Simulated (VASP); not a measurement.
Input:

```xyz
4
Lattice="4.2229 0.0000 0.0000 0.0000 4.2229 0.0000 0.0000 0.0000 4.2229" Properties=species:S:1:pos:R:3 pbc="T T T"
Sb     0.0000     0.0000     0.0000
Au     0.0000     2.1114     2.1114
Au     2.1114     0.0000     2.1114
Au     2.1114     2.1114     0.0000
```

Level of theory: PBEsol GGA, VASP's PBE PAW potentials (set 64) (plane waves; VASP 6.6.1). Numerical set-up: 400 eV cut-off, 8×8×8 Γ-centred mesh, tetrahedra with Blöchl corrections, potentials Sb Au.

Unless said otherwise, spin-orbit coupling is left out, though it shifts the bands of the heavy elements here.

Task: Tabulate the total density of states (states/eV per cell) against energy (eV; zero at the valence-band maximum or, without a gap, the Fermi level).

Result: 
(E (eV), DOS (states/eV)): (-9.91, 0.00); (-9.69, 0.00); (-9.47, 0.00); (-9.26, 0.00); (-9.04, 0.00); (-8.82, 0.00); (-8.60, 0.00); (-8.38, 0.00); (-8.06, 0.29); (-7.84, 0.65); (-7.62, 1.19); (-7.40, 2.84); (-7.18, 2.28); (-6.97, 1.92); (-6.75, 2.51); (-6.53, 2.92); (-6.31, 3.58); (-6.09, 4.38); (-5.88, 9.40); (-5.66, 7.64); (-5.44, 7.76); (-5.22, 7.11); (-5.00, 7.54); (-4.68, 7.80); (-4.46, 5.69); (-4.24, 4.21); (-4.02, 8.66); (-3.81, 11.9); (-3.59, 10.8); (-3.37, 11.7); (-3.15, 8.65); (-2.93, 2.91); (-2.71, 2.92); (-2.50, 3.63); (-2.28, 1.64); (-2.06, 0.30); (-1.84, 0.82); (-1.52, 5.29); (-1.30, 3.54); (-1.08, 1.85); (-0.86, 1.24); (-0.64, 1.33); (-0.42, 1.28); (-0.21, 1.35); (0.01, 1.32); (0.23, 1.15); (0.45, 1.30); (0.67, 1.42); (0.88, 1.48); (1.10, 1.65); (1.32, 1.62); (1.54, 1.16); (1.86, 1.03); (2.08, 1.40); (2.30, 1.63); (2.52, 1.66); (2.74, 1.64); (2.96, 1.90); (3.17, 2.04); (3.39, 1.90)
Within 2 eV below the Fermi level the largest weight inside VASP's projection spheres is Au d.

The structure comes from a computed database's SbAu3 entry (Pm-3m); how it stands against other phases isn't given here. It was relaxed first, which changed the volume by -6 %.
